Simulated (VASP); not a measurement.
Level of theory: r2SCAN meta-GGA, VASP's PBE PAW potentials (set 64) (plane waves; VASP).

Input for VASP

**POSCAR**
```
HgSe
1.0
  0.0000000000   3.0943849913   3.0943849913
  3.0943849913   0.0000000000   3.0943849913
  3.0943849913   3.0943849913   0.0000000000
Hg Se
1 1
Cart
  0.0000000000   0.0000000000   0.0000000000
  1.5471924957   1.5471924957   1.5471924957
```

File KPOINTS_OPT:
```
k-points along high-symmetry lines
10
Line-mode
Reciprocal
  0.000000   0.000000   0.000000 ! GAMMA
 -0.500000  -0.500000   0.000000 ! X

 -0.500000  -0.500000   0.000000 ! X
 -0.375000  -0.375000   0.250000 ! U

 -0.375000  -0.000000   0.375000 ! K
  0.000000   0.000000   0.000000 ! GAMMA

  0.000000   0.000000   0.000000 ! GAMMA
  0.000000   0.000000   0.500000 ! L

  0.000000   0.000000   0.500000 ! L
 -0.500000  -0.250000   0.250000 ! W

 -0.500000  -0.250000   0.250000 ! W
 -0.500000  -0.500000   0.000000 ! X
```

### KPOINTS
```
Automatic mesh
0
Gamma
11 11 11
0 0 0
```

**INCAR**
```
SYSTEM = HgSe
PREC = Accurate
ENCUT = 400
EDIFF = 1E-7
NELM = 100
ALGO = Normal
LREAL = .FALSE.
LASPH = .TRUE.
ISMEAR = -5
METAGGA = R2SCAN
LMIXTAU = .TRUE.
LMAXMIX = 6
LWAVE = .FALSE.
LCHARG = .FALSE.
LORBIT = 11
NEDOS = 601
ISIF = 2
```

POTCAR, in this order: Hg Se (PBE.64 set). Program: vasp_std.

Output of the run:

**OSZICAR**
```
       N       E                     dE             d eps       ncg     rms          rms(c)
DAV:   1     0.318996555553E+02    0.31900E+02   -0.75704E+03  1504   0.101E+03
DAV:   2    -0.657172107960E+02   -0.97617E+02   -0.93330E+02  1691   0.258E+02
DAV:   3    -0.695596122492E+02   -0.38424E+01   -0.38282E+01  1671   0.526E+01
DAV:   4    -0.695766980187E+02   -0.17086E-01   -0.17084E-01  1636   0.366E+00
DAV:   5    -0.695767901306E+02   -0.92112E-04   -0.92109E-04  1706   0.249E-01    0.717E+00
DAV:   6    -0.640113604860E+02    0.55654E+01   -0.35997E+00  1471   0.293E+01    0.951E+00
DAV:   7    -0.641444292125E+02   -0.13307E+00   -0.28301E-01  1456   0.638E+00    0.577E+00
DAV:   8    -0.640286386183E+02    0.11579E+00   -0.17033E-01  1551   0.393E+00    0.126E+00
DAV:   9    -0.641477002376E+02   -0.11906E+00   -0.72114E-02  1471   0.249E+00    0.517E-01
DAV:  10    -0.641410262872E+02    0.66740E-02   -0.56364E-03  1501   0.846E-01    0.252E-01
DAV:  11    -0.641463927223E+02   -0.53664E-02   -0.48913E-03  1496   0.704E-01    0.112E-01
DAV:  12    -0.641486486424E+02   -0.22559E-02   -0.14669E-03  1551   0.323E-01    0.568E-02
DAV:  13    -0.641464852286E+02    0.21634E-02   -0.15952E-03  1456   0.383E-01    0.533E-02
DAV:  14    -0.641483895224E+02   -0.19043E-02   -0.38134E-04  1466   0.175E-01    0.198E-02
DAV:  15    -0.641486463703E+02   -0.25685E-03   -0.48589E-04  1466   0.198E-01    0.850E-03
DAV:  16    -0.641487607042E+02   -0.11433E-03   -0.57981E-05  1476   0.730E-02    0.276E-03
DAV:  17    -0.641487688453E+02   -0.81411E-05   -0.33276E-06  1601   0.179E-02    0.215E-03
DAV:  18    -0.641487695838E+02   -0.73849E-06   -0.81898E-07  1486   0.101E-02    0.145E-03
DAV:  19    -0.641487696617E+02   -0.77899E-07   -0.11736E-07  1091   0.380E-03
   1 F= -.64148770E+02 E0= -.64148770E+02  d E =0.000000E+00
       N       E                     dE             ncg
       N       E                     dE             ncg
```

### OUTCAR
```
------------------------ aborting loop because EDIFF is reached ----------------------------------------
  FORCE on cell =-STRESS in cart. coord.  units (eV):
  Direction    XX          YY          ZZ          XY          YZ          ZX
  --------------------------------------------------------------------------------------
  Total        0.0154205      0.0154205      0.0154205     -0.0000000      0.0000000     -0.0000000
  in kB        0.4169229      0.4169229      0.4169229     -0.0000000      0.0000000     -0.0000000
  external PRESSURE =       0.4169229 kB  Pullay stress =       0.0000000 kB
  volume of cell :       59.26
      direct lattice vectors                 reciprocal lattice vectors
     0.000000000  3.094384991  3.094384991    -0.161582997  0.161582997  0.161582997
     3.094384991  0.000000000  3.094384991     0.161582997 -0.161582997  0.161582997
     3.094384991  3.094384991  0.000000000     0.161582997  0.161582997 -0.161582997
 POSITION                                       TOTAL-FORCE (eV/Angst)
 -----------------------------------------------------------------------------------
      0.00000      0.00000      0.00000        -0.000000     -0.000000     -0.000000
      1.54719      1.54719      1.54719         0.000000      0.000000      0.000000
 -----------------------------------------------------------------------------------
    total drift:                                0.000002      0.000002      0.000002
  FREE ENERGIE OF THE ION-ELECTRON SYSTEM (eV)
  ---------------------------------------------------
  free  energy   TOTEN  =       -64.1487696617 eV

  energy  without entropy=      -64.1487696617  energy(sigma->0) =      -64.14876966

 total charge

# of ion       s       p       d       tot
------------------------------------------
    1        0.685   0.373   9.393  10.450
    2        1.461   2.336   0.031   3.827
--------------------------------------------------
tot          2.146   2.709   9.423  14.278
```
(Selected blocks of OUTCAR.)

For a metal the tetrahedron method with Blöchl corrections gives inexact stress and forces.

The compound is HgSe in the zinc blende structure. It was relaxed first, which changed the volume by +5 %.
